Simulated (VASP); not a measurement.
# LaBi (rocksalt type) (Fm-3m) in VASP: notebook

LaBi (rocksalt type) is run at these levels: PBEsol; tasks: relaxation of cell and atoms.

Program: VASP 6.6.1. These are calculated values, not measurements. Logs are shortened: lines on timing, memory, paths and dates and some standing lists are left out, and cuts for length are marked.

## 1. The cell of the first run

It takes space group Fm-3m (No. 225, cubic). The conventional cell has a = 6.214 Å, b = 6.214 Å, c = 6.214 Å, α = 90.00°, β = 90.00°, γ = 90.00°. La (site symmetry m-3m) has 6 Bi at 3.11 Å within 4.1 Å. Within 4.1 Å of Bi (site symmetry m-3m) lie 6 La at 3.11 Å.

## 2. Relaxation of cell and atoms, PBEsol

The input, INCAR:

```
SYSTEM = LaBi
PREC = Accurate ; ENCUT = 600
EDIFF = 1E-6 ; ISMEAR = -1
SIGMA = 0.08 ; LREAL = .False.
LASPH = .True. ; NELM = 60
ALGO = Normal ; ISIF = 3
LWAVE = .False. ; LCHARG = .False.
GGA = PS ; IBRION = 2
NSW = 60 ; EDIFFG = -0.005
```

The input, KPOINTS:

```
Automatic mesh
0
Gamma
  11 11 11
  0 0 0
```

The input, POSCAR:

```
LaBi
1.0
    0.0000000000      3.1072325060      3.1072325060
    3.1072325060      0.0000000000      3.1072325060
    3.1072325060      3.1072325060      0.0000000000
La Bi
1 1
Direct
    0.0000000000      0.0000000000      0.0000000000
    0.5000000000      0.5000000000      0.5000000000
```

Potentials or basis: VASP PAW PBE potentials, release 64 (La, Bi_d).

Command:

```
cat potpaw_PBE.64/La/POTCAR potpaw_PBE.64/Bi_d/POTCAR > POTCAR
mpirun -np 1 vasp_std > vasp.out
```

OUTCAR:

```text
SYSTEM = LaBi
   PREC = Accurate
   ENCUT = 600
   EDIFF = 1E-6
   ISMEAR = -1
   LREAL = .False.
   LASPH = .True.
   NELM = 60
   ISIF = 3
   GGA = PS
   IBRION = 2
   NSW = 60
   EDIFFG = -0.005

 ion  position               nearest neighbor table
   1  0.000  0.000  0.000-   2 3.11   2 3.11   2 3.11   2 3.11   2 3.11   2 3.11
   2  0.500  0.500  0.500-   1 3.11   1 3.11   1 3.11   1 3.11   1 3.11   1 3.11

  LATTYP: Found a face centered cubic cell.
 ALAT       =     6.2144650120

  Lattice vectors:

 A1 = (   0.0000000000,   3.1072325060,   3.1072325060)
 A2 = (   3.1072325060,   0.0000000000,   3.1072325060)
 A3 = (   3.1072325060,   3.1072325060,   0.0000000000)

Analysis of symmetry for initial positions (statically):
=====================================================================
 Subroutine PRICEL returns:
 Original cell was already a primitive cell.

 Routine SETGRP: Setting up the symmetry group for a
 face centered cubic supercell.

 Subroutine GETGRP returns: Found 48 space group operations
 (whereof 48 operations were pure point group operations)
 out of a pool of 48 trial point group operations.

The static configuration has the point symmetry O_h .

Analysis of symmetry for dynamics (positions and initial velocities):
=====================================================================
 Subroutine PRICEL returns:
 Original cell was already a primitive cell.

 Routine SETGRP: Setting up the symmetry group for a
 face centered cubic supercell.

 Subroutine GETGRP returns: Found 48 space group operations
 (whereof 48 operations were pure point group operations)
 out of a pool of 48 trial point group operations.

The dynamic configuration has the point symmetry O_h .

 Subroutine INISYM returns: Found 48 space group operations
 (whereof 48 operations are pure point group operations),
 and found     1 'primitive' translations

----------------------------------------------------------------------------------------

                                     Primitive cell

  volume of cell :      60.0000

  direct lattice vectors                    reciprocal lattice vectors
     0.000000000  3.107232506  3.107232506    -0.160914897  0.160914897  0.160914897
     3.107232506  0.000000000  3.107232506     0.160914897 -0.160914897  0.160914897
     3.107232506  3.107232506  0.000000000     0.160914897  0.160914897 -0.160914897

  length of vectors
     4.394290351  4.394290351  4.394290351     0.278712778  0.278712778  0.278712778

  position of ions in fractional coordinates (direct lattice)
     0.000000000  0.000000000  0.000000000
     0.500000000  0.500000000  0.500000000
[... 61 lines left out ...]
   total plane-waves  NPLWV =  46656
   dimension x,y,z NGX =    36 NGY =   36 NGZ =   36
   dimension x,y,z NGXF=    72 NGYF=   72 NGZF=   72
   ions per type =               1   1
   NGX,Y,Z   is equivalent  to a cutoff of  13.62, 13.62, 13.62 a.u.
   NGXF,Y,Z  is equivalent  to a cutoff of  27.24, 27.24, 27.24 a.u.
 SYSTEM =  LaBi
   PREC   = accura    normal or accurate (medium, high low for compatibility)
   ISTART =      0    job   : 0-new  1-cont  2-samecut
   ICHARG =      2    charge: 1-file 2-atom 10-const
   ISPIN  =      1    spin polarized calculation?
   LNONCOLLINEAR =      F non collinear calculations
   LSORBIT =      F    spin-orbit coupling
   LASPH  =      T    aspherical Exc in radial PAW
   ENCUT  =  600.0 eV  44.10 Ry    6.64 a.u.   8.78  8.78  8.78*2*pi/ulx,y,z
   NELM   =     60;   NELMIN=  2; NELMDL= -5     # of ELM steps
   EDIFF  = 0.1E-05   stopping-criterion for ELM
   LREAL  =      F    real-space projection
   EDIFFG = -.5E-02   stopping-criterion for IOM
   NSW    =     60    number of steps for IOM
   IBRION =      2    ionic relax: 0-MD 1-quasi-New 2-CG
   NFREE  =      1    steps in history (QN), initial steepest desc. (CG)
   ISIF   =      3    stress and relaxation
   ISYM   =      2    0-nonsym 1-usesym 2-fastsym
   POTIM  = 0.5000    time-step for ionic-motion
   TEBEG  =    0.0;   TEEND  =   0.0 temperature during run
   PSTRESS=    0.0 pullay stress
   NELECT =      26.0000    total number of electrons
   NUPDOWN=      -1.0000    fix difference up-down
   EMIN   =  10.00;   EMAX   =-10.00  energy-range for DOS
   EFERMI =   0.00;   METHOD = LEGACY
   ISMEAR =    -1;   SIGMA  =   0.08  broadening in eV -4-tet -1-fermi 0-gaus
   EFERMI_NEDOS =   21; number of points for ismear=-14 and -15
   IALGO  =     38    algorithm
   IMIX   =      4    mixing-type and parameters
     AMIX     =   0.40;   BMIX     =  1.00
     AMIX_MAG =   1.60;   BMIX_MAG =  1.00
  volume/ion in A,a.u.               =      30.00       202.45
  Fermi-wavevector in a.u.,A,eV,Ry     =   1.238841  2.341070 20.881225  1.534727
  Thomas-Fermi vector in A             =   2.373349
   LORBIT       =      0    0 simple, 1 ext, 2 COOP (PROOUT), +10 PAW based schemes
   GGA     = PS    functional components
   LHFCALC =     F    Hartree Fock is set to
   AEXX    =    0.0000 exact exchange contribution
   IVDW    =     0    specifies the selected vdW correction
   LEPSILON=     F    determine dielectric tensor
   LRPA    =     F    only Hartree local field effects (RPA)
 conjugate gradient relaxation of ions
 non-spin polarized calculation
  energy-cutoff  :      600.00
  volume of cell :       60.00
 maximum number of plane-waves:      2017
   NGX = 17   NGY = 17   NGZ = 17

--------------------------------------- Ionic step        1  -------------------------------------------

 number of electron      25.9999997 magnetization

 Free energy of the ion-electron system (eV)
  ---------------------------------------------------
  ext. energy  EPLUGINS =         0.00000000
  ---------------------------------------------------
  free energy    TOTEN  =       -11.44769484 eV

  energy without entropy =      -11.43975126  energy(sigma->0) =      -11.44372305

 E-fermi :   8.5549     XC(G=0): -10.4760

 val. band max:        8.5307633738   @ k =   0.0909   0.0000   0.0000
 cond. band min:       8.6383720274   @ k =   0.0909   0.0909   0.0000
 fundamental gap:      0.1076086536
 Fermi energy:         8.5548935636

 k-point     1 :       0.0000    0.0000    0.0000
  band No.  band energies     occupation
      1     -23.6660      2.00000
      2     -13.3070      2.00000
      3     -13.3070      2.00000
      4     -13.2255      2.00000
      5     -13.2255      2.00000
      6     -13.2255      2.00000
[... 578 lines left out ...]
--------------------------------------- Ionic step        4  -------------------------------------------

 number of electron      25.9999995 magnetization

 Free energy of the ion-electron system (eV)
  ---------------------------------------------------
  ext. energy  EPLUGINS =         0.00000000
  ---------------------------------------------------
  free energy    TOTEN  =       -11.78031891 eV

  energy without entropy =      -11.77379065  energy(sigma->0) =      -11.77705478

 E-fermi :   6.8995     XC(G=0):  -9.7502

 val. band max:        6.8336335766   @ k =   0.0909   0.0000   0.0000
 cond. band min:       6.9247334527   @ k =   0.0909   0.0909   0.0000
 fundamental gap:      0.0910998761
 Fermi energy:         6.8994650553

 k-point     1 :       0.0000    0.0000    0.0000
  band No.  band energies     occupation
      1     -25.8022      2.00000
      2     -14.7689      2.00000
      3     -14.7689      2.00000
      4     -14.7150      2.00000
      5     -14.7150      2.00000
      6     -14.7150      2.00000
[... 500 lines left out ...]
  FREE ENERGIE OF THE ION-ELECTRON SYSTEM (eV)
  ---------------------------------------------------
  free  energy   TOTEN  =       -11.7803189056 eV

  energy  without entropy=      -11.7737906464  energy(sigma->0) =      -11.77705478

 reached required accuracy - stopping structural energy minimisation
```

OSZICAR:

```text
N       E                     dE             d eps       ncg     rms          rms(c)
DAV:   1     0.275570692893E+03    0.27557E+03   -0.12576E+04  1912   0.249E+03
DAV:   2     0.232794531852E+02   -0.25229E+03   -0.24916E+03  2480   0.411E+02
DAV:   3    -0.992122955877E+01   -0.33201E+02   -0.31265E+02  2905   0.189E+02
[... 45 lines left out ...]
DAV:   3    -0.117803076394E+02    0.39966E-03   -0.19648E-03  2862   0.594E-01    0.119E-02
DAV:   4    -0.117803123233E+02   -0.46838E-05   -0.78435E-05  3358   0.997E-02    0.956E-03
DAV:   5    -0.117803148606E+02   -0.25374E-05   -0.13269E-05  2966   0.316E-02    0.571E-03
DAV:   6    -0.117803179071E+02   -0.30465E-05   -0.55725E-06  2802   0.201E-02    0.264E-03
DAV:   7    -0.117803189056E+02   -0.99852E-06   -0.13678E-06  2184   0.145E-02
   4 F= -.11780319E+02 E0= -.11777055E+02  d E =-.332624E+00
```

It took 7.9 min on 1 thread of Intel Xeon 8259CL, shared host; peak memory 0.28 GiB.

What came out:

| Quantity | Value |
| --- | --- |
| Free energy | -11.7803 eV |
| Relaxed volume | 35.16 Å³/atom |
| Relaxed cell | a = 4.633 Å, b = 4.633 Å, c = 4.633 Å, α = 60.00°, β = 60.00°, γ = 60.00° |
| Space group after relaxing (to 0.1 Å) | Fm-3m (No. 225) |
| Energy gained by relaxing | 166.3 meV/atom |
| Ionic steps | 4 |
| Pressure after relaxing | 0.0 GPa |
| Band gap on the k mesh | zero (bands 13 and 14 overlap by 0.55 eV) |

Step by step:
| step | energy change (eV) | largest force (eV/Å) | pressure (GPa) | volume (Å³) |
| --- | --- | --- | --- | --- |
| 1 | 0.0000 | 0.0000 | 11.83 | 60.00 |
| 2 | -0.1113 | 0.0000 | -5.67 | 81.37 |
| 3 | -0.3325 | 0.0000 | -0.15 | 70.53 |
| 4 | -0.3326 | 0.0000 | 0.01 | 70.31 |

Final structure:
```xyz
2
Lattice="0.0000 3.2759 3.2759 3.2759 0.0000 3.2759 3.2759 3.2759 0.0000" Properties=species:S:1:pos:R:3 pbc="T T T"
La    0.0000    0.0000    0.0000
Bi    3.2759    3.2759    3.2759
```

Caveat: the volume moved by over 15 % at a fixed basis, so the end points are rough; the PAW data sets were made with another functional, which shifts forces and pressure a little; spin-orbit coupling is left out, which moves the levels of the heavy elements.

## 3. Relaxation of cell and atoms, PBEsol, target pressure 29 GPa, at which the enthalpy is minimised

This run uses another cell than the first one, of 26.22 Å³/atom.

The input, INCAR:

```
PREC = Accurate
ENCUT = 600
EDIFF = 1E-6
ISMEAR = -1
SIGMA = 0.08
LREAL = False
LASPH = True
NELM = 100
ALGO = Normal
ISIF = 3
LWAVE = False
LCHARG = False
GGA = PS
IBRION = 2
NSW = 32
EDIFFG = -0.005
PSTRESS = 290.0
```

The input, KPOINTS:

```
Automatic mesh
0
Gamma
  12 12 12
```

The input, POSCAR:

```
LaBi
1.0
    0.0000000000      2.9709852893      2.9709852893
    2.9709852893      0.0000000000      2.9709852893
    2.9709852893      2.9709852893      0.0000000000
La Bi
1 1
Direct
    0.0000000000      0.0000000000      0.0000000000
    0.5000000000      0.5000000000      0.5000000000
```

Potentials or basis: VASP PAW PBE potentials, release 64 (La, Bi_d).

Command:

```
cat potpaw_PBE.64/La/POTCAR potpaw_PBE.64/Bi_d/POTCAR > POTCAR
mpirun -np 1 vasp_std > vasp.out
```

It took 5.5 min on 1 thread of Intel Xeon 8259CL, shared host; peak memory 0.29 GiB.

The run converged. Its results:

| Quantity | Value |
| --- | --- |
| Free energy | -10.5235 eV |
| Relaxed volume | 26.22 Å³/atom |
| Relaxed cell | a = 4.201 Å, b = 4.201 Å, c = 4.201 Å, α = 60.00°, β = 60.00°, γ = 60.00° |
| Space group after relaxing (to 0.1 Å) | Fm-3m (No. 225) |
| Energy change on relaxing (the run minimises the enthalpy) | +1.4 meV/atom |
| Ionic steps | 3 |
| Pressure after relaxing | 29.0 GPa |
| Band gap on the k mesh | zero (bands 13 and 14 overlap by 0.70 eV) |

Step by step:
```
step  energy change (eV)  largest force (eV/Å)  pressure (GPa)  volume (Å³)
   1              0.0000                0.0000           28.95        52.45
   2              0.0123                0.0000           29.14        52.38
   3              0.0028                0.0000           29.02        52.43
```

Final structure:
```cif
data_structure
_symmetry_space_group_name_H-M 'P 1'
_symmetry_Int_Tables_number 1
_cell_length_a 4.2012
_cell_length_b 4.2012
_cell_length_c 4.2012
_cell_angle_alpha 60.000
_cell_angle_beta 60.000
_cell_angle_gamma 60.000
_cell_volume 52.43
loop_
_atom_site_label
_atom_site_type_symbol
_atom_site_fract_x
_atom_site_fract_y
_atom_site_fract_z
_atom_site_occupancy
La1 La 0.00000 0.00000 0.00000 1
Bi1 Bi 0.50000 0.50000 0.50000 1
```

Levels at points of the mesh, in eV from the Fermi level:
```tsv
k point	band 9	band 10	band 11	band 12	band 13	band 14	band 15	band 16	band 17
(0.00, 0.00, 0.00)	-15.67	-11.41	0.42	0.42	0.42	1.08	1.08	1.08	2.29
(0.50, 0.00, 0.00)	-15.49	-8.98	-4.27	-2.38	-2.38	2.22	2.78	2.78	3.18
(0.50, 0.50, 0.00)	-15.95	-10.99	-1.24	-1.01	0.07	0.07	2.81	2.90	2.99
```

Caveat: the cell is relaxed towards a set pressure, so the run minimises the enthalpy, not the energy; the PAW data sets were made with another functional, which shifts forces and pressure a little; spin-orbit coupling is left out, which moves the levels of the heavy elements.

## 4. Relaxation of cell and atoms, PBEsol, target pressure 29 GPa, at which the enthalpy is minimised

This run uses another cell than the first one, of 26.27 Å³/atom.

The input, INCAR:

```
SYSTEM = LaBi
PREC = Accurate
ENCUT = 600
EDIFF = 1E-6
ISMEAR = -1
SIGMA = 0.08
LREAL = .False.
LASPH = .True.
NELM = 60
ALGO = Normal
ISIF = 3
LWAVE = .False.
LCHARG = .False.
GGA = PS
IBRION = 2
NSW = 60
EDIFFG = -0.005
PSTRESS = 290.0
```

The input, KPOINTS:

```
Automatic mesh
0
Gamma
  12 12 12
  0 0 0
```

The input, POSCAR:

```
LaBi
1.0
    0.0000000000      2.9725840430      2.9725840430
    2.9725840430      0.0000000000      2.9725840430
    2.9725840430      2.9725840430      0.0000000000
La Bi
1 1
Direct
    0.0000000000      0.0000000000      0.0000000000
    0.5000000000      0.5000000000      0.5000000000
```

Command:

```
cat potpaw_PBE.64/La/POTCAR potpaw_PBE.64/Bi_d/POTCAR > POTCAR
mpirun -np 1 vasp_std > vasp.out
```

Run time: 7.3 min. Hardware: 1 thread of Intel Xeon 8259CL, shared host; peak memory 0.29 GiB.

The run converged. Its results:

```yaml
Free_energy: -10.5243 eV
Relaxed_volume: 26.22 Å³/atom
Relaxed_cell: a = 4.201 Å, b = 4.201 Å, c = 4.201 Å, α = 60.00°, β = 60.00°, γ = 60.00°
Space_group_after_relaxing_to_0.1_Å: Fm-3m (No. 225)
Energy_change_on_relaxing_the_run_minimises_the_enthalpy: +8.6 meV/atom
Ionic_steps: 6
Pressure_after_relaxing: 29.0 GPa
Band_gap_on_the_k_mesh: zero (bands 13 and 14 overlap by 0.70 eV)
```

Step by step:
```
step  energy change (eV)  largest force (eV/Å)  pressure (GPa)  volume (Å³)
   1              0.0000                0.0000           28.69        52.53
   2              0.0708                0.0000           29.90        52.15
   3              0.0186                0.0000           29.08        52.43
   4              0.0147                0.0000           28.96        52.45
   5              0.0159                0.0000           28.96        52.44
   6              0.0172                0.0000           28.98        52.44
```

Final structure:
```
CELL_PARAMETERS angstrom
0.00000 2.97078 2.97078
2.97078 0.00000 2.97078
2.97078 2.97078 0.00000
ATOMIC_POSITIONS crystal
La 0.00000 0.00000 0.00000
Bi 0.50000 0.50000 0.50000
```

Levels at points of the mesh, in eV from the Fermi level:
| k point | band 10 | band 11 | band 12 | band 13 | band 14 | band 15 | band 16 | band 17 |
| --- | --- | --- | --- | --- | --- | --- | --- | --- |
| (0.00, 0.00, 0.00) | -11.41 | 0.42 | 0.42 | 0.42 | 1.08 | 1.08 | 1.08 | 2.29 |
| (0.50, 0.00, 0.00) | -8.98 | -4.27 | -2.38 | -2.38 | 2.22 | 2.78 | 2.78 | 3.18 |
| (0.50, 0.50, 0.00) | -10.99 | -1.24 | -1.00 | 0.07 | 0.07 | 2.81 | 2.90 | 2.99 |

Caveat: the cell is relaxed towards a set pressure, so the run minimises the enthalpy, not the energy; the PAW data sets were made with another functional, which shifts forces and pressure a little; spin-orbit coupling is left out, which moves the levels of the heavy elements.

## 5. Summary

| cell | k mesh | gap on the mesh (eV) | pressure (GPa) |
| --- | --- | --- | --- |
| relaxed from a = 4.394 Å, angles 60.0°, 2 atoms | 11 × 11 × 11 | none | 0.0 |
| relaxed to 29 GPa from a = 4.202 Å, angles 60.0°, 2 atoms | 12 × 12 × 12 | none | 29.0 |
| relaxed to 29 GPa from a = 4.204 Å, angles 60.0°, 2 atoms | 12 × 12 × 12 | none | 29.0 |

Alike in all rows: task relaxation of cell and atoms; level PBEsol; potentials or basis VASP PAW PBE potentials, release 64 (La, Bi_d); no spin polarisation; cutoff (eV) 600; smearing fermi-dirac 0.08 eV.

Caveats: the PAW data sets were made with another functional, which shifts forces and pressure a little; spin-orbit coupling is left out, which moves the levels of the heavy elements; the cell is relaxed towards a set pressure, so the run minimises the enthalpy, not the energy (at least some runs); the volume moved by over 15 % at a fixed basis, so the end points are rough (at least some runs).

Absolute energies hang on the potentials; compare differences alone.

The gap in the log of VASP goes by the Fermi energy; the results here count the filled bands.